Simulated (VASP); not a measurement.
Input:

```
CaSe
1.0
    0.00000     2.97688     2.97688
    2.97688     0.00000     2.97688
    2.97688     2.97688     0.00000
Ca Se
1 1
Direct
  0.00000   0.00000   0.00000
  0.50000   0.50000   0.50000
```

All values below come from TPSS meta-GGA, VASP's PBE PAW potentials (set 64) (plane waves; VASP). Settings: 520 eV cut-off, 9×9×9 Γ-centred mesh, tetrahedra with Blöchl corrections, potentials Ca_sv Se.

Task: The job: CaSe (rock salt), 2 atoms, TPSS, static run, 520 eV, 9×9×9 Γ-centred mesh, then bands along six high-symmetry lines of 10 k-points each. Roughly how much core time does it take on a busy server core?

Result: About 2 core-minutes (one run on a shared machine, a rough figure). Besides the band lines, it had 35 irreducible k-points, 12 bands, up to 1430 plane waves and 25 electronic steps.

The compound is CaSe in the rock salt structure. It was relaxed first.
